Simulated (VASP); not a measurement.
All values below come from TPSS meta-GGA, VASP's PBE PAW potentials (set 64) (plane waves; VASP 6.6.1).

VASP input:

**KPOINTS**
```
Automatic
0
gamma
  5 5 7
```

POSCAR:
```
ZnF2
1
    4.7943865272     0.0000000000     0.0000000000
    0.0000000000     4.7943865272     0.0000000000
    0.0000000000     0.0000000000     3.1892918750
Zn F
2 4
Direct
  0.0000000000   0.0000000000   0.0000000000
  0.5000000000   0.5000000000   0.5000000000
  0.3040277439   0.3040277439   0.0000000000
  0.8040277439   0.1959722561   0.5000000000
  0.1959722561   0.8040277439   0.5000000000
  0.6959722561   0.6959722561   0.0000000000
```

**INCAR**
```
# general
SYSTEM   =  ZnF2
PREC     =  Accurate
ENCUT    =  520   # plane-wave cut-off (eV)
LREAL    =  .FALSE.   # projection in real space or not
LASPH    =  .TRUE.

# electronic loop
EDIFF    =  1E-7
NELM     =  100
ALGO     =  Normal   # blocked Davidson
LMAXMIX  =  4
LMIXTAU  =  .TRUE.

# smearing
ISMEAR   =  0   # Gaussian
SIGMA    =  0.05   # width (eV)

# functional
METAGGA  =  TPSS

# ions
IBRION   =  2   # conjugate gradients
NSW      =  30   # most ionic steps
ISIF     =  4   # ions and shape, fixed volume
EDIFFG   =  -0.01   # ionic stop

# output
LWAVE    =  .FALSE.
LCHARG   =  .FALSE.
```

POTCAR, in this order: Zn F (PBE.64 set). Program: vasp_std.

Output

OSZICAR:
```
       N       E                     dE             d eps       ncg     rms          rms(c)
DAV:   1     0.616862333664E+03    0.61686E+03   -0.28183E+04  1488   0.233E+03
DAV:   2     0.405369253498E+02   -0.57633E+03   -0.55534E+03  1651   0.571E+02
DAV:   3    -0.388214647328E+02   -0.79358E+02   -0.78473E+02  1761   0.229E+02
DAV:   4    -0.409116241565E+02   -0.20902E+01   -0.20874E+01  1719   0.401E+01
DAV:   5    -0.409334086678E+02   -0.21785E-01   -0.21781E-01  1761   0.384E+00    0.129E+01
DAV:   6    -0.497292984596E+02   -0.87959E+01   -0.12049E+02  1488   0.130E+02    0.104E+01
DAV:   7    -0.500163863202E+02   -0.28709E+00   -0.22296E+00  2162   0.243E+01    0.741E+00
DAV:   8    -0.500686339097E+02   -0.52248E-01   -0.87370E+00  2299   0.315E+01    0.445E+00
DAV:   9    -0.495253611398E+02    0.54327E+00   -0.12307E+00  1530   0.101E+01    0.227E+00
DAV:  10    -0.499089492165E+02   -0.38359E+00   -0.82925E-01  1488   0.852E+00    0.496E-01
DAV:  11    -0.499437611191E+02   -0.34812E-01   -0.19248E-01  1772   0.535E+00    0.805E-01
DAV:  12    -0.499531633705E+02   -0.94023E-02   -0.27358E-02  1830   0.163E+00    0.298E-01
DAV:  13    -0.499243795107E+02    0.28784E-01   -0.26450E-02  1509   0.147E+00    0.214E-01
DAV:  14    -0.499548823593E+02   -0.30503E-01   -0.45734E-03  1660   0.949E-01    0.169E-01
DAV:  15    -0.499545874795E+02    0.29488E-03   -0.41868E-04  1789   0.202E-01    0.118E-01
DAV:  16    -0.499562318333E+02   -0.16444E-02   -0.16729E-03  1702   0.458E-01    0.105E-02
DAV:  17    -0.499562732751E+02   -0.41442E-04   -0.52906E-05  1884   0.108E-01    0.401E-03
DAV:  18    -0.499562833110E+02   -0.10036E-04   -0.92644E-06  1586   0.283E-02    0.579E-03
DAV:  19    -0.499562863765E+02   -0.30655E-05   -0.36561E-06  1649   0.187E-02    0.104E-03
DAV:  20    -0.499562873011E+02   -0.92460E-06   -0.68766E-07  1656   0.105E-02    0.104E-03
DAV:  21    -0.499562872493E+02    0.51816E-07   -0.37696E-08  1031   0.199E-03
   1 F= -.49956287E+02 E0= -.49956287E+02  d E =-.499563E+02
       N       E                     dE             d eps       ncg     rms          rms(c)
DAV:   1    -0.499568520871E+02   -0.56479E-03   -0.28767E-01  1488   0.418E+00    0.289E-01
DAV:   2    -0.499573846964E+02   -0.53261E-03   -0.14786E-02  1740   0.106E+00    0.166E-01
DAV:   3    -0.499571077287E+02    0.27697E-03   -0.46848E-04  2005   0.250E-01    0.611E-02
DAV:   4    -0.499570500609E+02    0.57668E-04   -0.19615E-04  2085   0.182E-01    0.640E-03
DAV:   5    -0.499571016405E+02   -0.51580E-04   -0.14412E-04  1509   0.126E-01    0.780E-03
DAV:   6    -0.499572011137E+02   -0.99473E-04   -0.16780E-05  1607   0.394E-02    0.320E-03
DAV:   7    -0.499572024237E+02   -0.13100E-05   -0.13512E-06  1747   0.137E-02    0.135E-03
DAV:   8    -0.499572030351E+02   -0.61141E-06   -0.17164E-06  1579   0.121E-02    0.983E-04
DAV:   9    -0.499572031616E+02   -0.12647E-06   -0.68128E-08   982   0.261E-03    0.689E-04
DAV:  10    -0.499572036371E+02   -0.47551E-06   -0.25481E-07  1370   0.412E-03    0.246E-04
DAV:  11    -0.499572036450E+02   -0.78398E-08   -0.13881E-08   807   0.172E-03
   2 F= -.49957204E+02 E0= -.49957204E+02  d E =-.916396E-03
       N       E                     dE             d eps       ncg     rms          rms(c)
DAV:   1    -0.499568587149E+02    0.34492E-03   -0.84270E-01  1488   0.716E+00    0.496E-01
DAV:   2    -0.499584072624E+02   -0.15485E-02   -0.43317E-02  1754   0.182E+00    0.285E-01
DAV:   3    -0.499575935961E+02    0.81367E-03   -0.13778E-03  2014   0.434E-01    0.105E-01
DAV:   4    -0.499574275624E+02    0.16603E-03   -0.57211E-04  2110   0.312E-01    0.112E-02
DAV:   5    -0.499575734783E+02   -0.14592E-03   -0.42066E-04  1502   0.215E-01    0.133E-02
DAV:   6    -0.499578664872E+02   -0.29301E-03   -0.44451E-05  1565   0.640E-02    0.596E-03
DAV:   7    -0.499578677458E+02   -0.12586E-05   -0.35658E-06  1777   0.228E-02    0.283E-03
DAV:   8    -0.499578754381E+02   -0.76923E-05   -0.76197E-06  1558   0.262E-02    0.181E-03
DAV:   9    -0.499578754544E+02   -0.16272E-07   -0.23312E-07  1204   0.500E-03
   3 F= -.49957875E+02 E0= -.49957875E+02  d E =-.158821E-02
```

OUTCAR:
```
------------------------ aborting loop because EDIFF is reached ----------------------------------------
  FORCE on cell =-STRESS in cart. coord.  units (eV):
  Direction    XX          YY          ZZ          XY          YZ          ZX
  --------------------------------------------------------------------------------------
  Total       -1.2309368     -1.2309368     -1.2441318     -0.0000000      0.0000000      0.0000000
  in kB      -26.9020880    -26.9020880    -27.1904633     -0.0000000      0.0000000      0.0000000
  external PRESSURE =     -26.9982131 kB  Pullay stress =       0.0000000 kB
  volume of cell :       73.31
      direct lattice vectors                 reciprocal lattice vectors
     4.805565932  0.000000000  0.000000000     0.208092036 -0.000000000  0.000000000
     0.000000000  4.805565932  0.000000000    -0.000000000  0.208092036  0.000000000
     0.000000000  0.000000000  3.174470347     0.000000000  0.000000000  0.315013180
 POSITION                                       TOTAL-FORCE (eV/Angst)
 -----------------------------------------------------------------------------------
      0.00000      0.00000      0.00000         0.000000      0.000000      0.000000
      2.40278      2.40278      1.58724         0.000000      0.000000      0.000000
      1.46599      1.46599      0.00000         0.003710      0.003710     -0.000000
      3.86878      0.93679      1.58724         0.003710     -0.003710      0.000000
      0.93679      3.86878      1.58724        -0.003710      0.003710      0.000000
      3.33957      3.33957      0.00000        -0.003710     -0.003710      0.000000
 -----------------------------------------------------------------------------------
    total drift:                                0.000000      0.000000     -0.000000
  FREE ENERGIE OF THE ION-ELECTRON SYSTEM (eV)
  ---------------------------------------------------
  free  energy   TOTEN  =       -49.9578754544 eV

  energy  without entropy=      -49.9578754544  energy(sigma->0) =      -49.95787545

 reached required accuracy - stopping structural energy minimisation
```
(Selected blocks of OUTCAR.)

CONTCAR:
```
ZnF2
   1.00000000000000
     4.8055659324175934    0.0000000000000000    0.0000000000000000
     0.0000000000000000    4.8055659324175934    0.0000000000000000
     0.0000000000000000    0.0000000000000000    3.1744703474115350
  Zn              F
     2     4
Direct
     0.0000000000000000    0.0000000000000000    0.0000000000000000
     0.5000000000000000    0.5000000000000000    0.5000000000000000
     0.3050613141865812    0.3050613141865812    0.0000000000000000
     0.8050613141865811    0.1949386858134188    0.5000000000000000
     0.1949386858134188    0.8050613141865811    0.5000000000000000
     0.6949386858134189    0.6949386858134189    0.0000000000000000
```

### OUTCAR
```
 val. band max:       -1.9349352876   @ k =   0.0000   0.0000   0.0000

 cond. band min:       1.8172087000   @ k =   0.0000   0.0000   0.0000


 Fermi energy:        -1.7155312179

 k-point     1 :       0.0000    0.0000    0.0000
  band No.  band energies     occupation
      1     -23.8589      2.00000
      2     -23.1997      2.00000
      3     -23.1997      2.00000
      4     -23.1842      2.00000
      5      -7.6138      2.00000
      6      -6.8788      2.00000
      7      -6.2002      2.00000
      8      -6.2002      2.00000
      9      -6.0065      2.00000
     10      -4.8864      2.00000
     11      -4.8564      2.00000
     12      -4.8564      2.00000
     13      -4.8331      2.00000
     14      -4.7819      2.00000
     15      -4.7819      2.00000
     16      -4.7333      2.00000
     17      -4.7077      2.00000
     18      -4.3817      2.00000
     19      -3.6673      2.00000
     20      -3.3909      2.00000
     21      -3.1459      2.00000
     22      -3.1459      2.00000
     23      -2.8098      2.00000
     24      -2.1358      2.00000
     25      -2.1358      2.00000
     26      -1.9349      2.00000
     27       1.8172      0.00000
     28       7.4437      0.00000
     29       8.0885      0.00000
     30       8.0885      0.00000
     31      11.9721      0.00000

 k-point     2 :       0.2000    0.0000    0.0000
  band No.  band energies     occupation
      1     -23.8078      2.00000
      2     -23.3123      2.00000
      3     -23.1895      2.00000
      4     -23.1396      2.00000
      5      -7.4402      2.00000
      6      -6.8199      2.00000
      7      -6.1925      2.00000
      8      -6.1880      2.00000
      9      -5.9107      2.00000
     10      -5.3354      2.00000
     11      -5.3129      2.00000
     12      -4.9897      2.00000
     13      -4.9248      2.00000
     14      -4.8524      2.00000
     15      -4.5990      2.00000
     16      -4.5171      2.00000
     17      -4.4248      2.00000
...
```

The compound is ZnF2 in the rutile structure. This cell is one point of a volume scan, at 1.03 of the reference volume. Symmetry was kept, so distortions that lower it aren't found.
